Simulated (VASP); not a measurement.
These are PBE GGA, VASP's PBE PAW potentials (set 64) (plane waves; VASP) values and carry that method's errors.

Input for VASP

**KPOINTS**
```
Automatic mesh
0
Gamma
7 7 4
0 0 0
```

**POSCAR**
```
BeO
1
    2.6619490000     0.0000000000     0.0000000000
   -1.3309740000     2.3053150000     0.0000000000
    0.0000000000     0.0000000000     4.3235080000
Be O
2 2
Direct
  0.3333330000   0.6666670000   0.0001600000
  0.6666670000   0.3333330000   0.5001600000
  0.3333330000   0.6666670000   0.3773400000
  0.6666670000   0.3333330000   0.8773400000
```

**INCAR**
```
NELM = 100   ! most electronic steps
LCHARG = .False.
ISMEAR = -5
LREAL = .False.
PREC = Accurate
GGA = PE   ! PBE
ISIF = 2   ! forces and stress, cell fixed
ALGO = Normal   ! blocked Davidson
LWAVE = .False.
SYSTEM = BeO
EDIFF = 1E-6   ! SCF stop (eV)
LASPH = .True.   ! aspherical one-centre terms
ENCUT = 400   ! plane-wave cut-off (eV)
```

POTCAR, in this order: Be O (PBE.64 set). Program: vasp_std.

Q: What will the output report for the number of irreducible k-points (NKPTS), largest plane-wave count, number of space-group operations, FFT grid (NGX, NGY, NGZ)?

A: 
The number of irreducible k-points (NKPTS) is 24. The largest plane-wave count is 494 and the number of space-group operations is 12. The FFT grid (NGX, NGY, NGZ) is 18 × 18 × 28.

The structure is wurtzite BeO from a computed database's entry, with the cell scaled, so that it is compressed (the run prints about 6.6 GPa, which is off by the Pulay stress of the low 400 eV cut-off); how it stands against other phases isn't given here. The cell was not relaxed at this level. The run is one of a series of settings (ISMEAR = -5, SIGMA removed against the base run), some of them coarse on purpose.
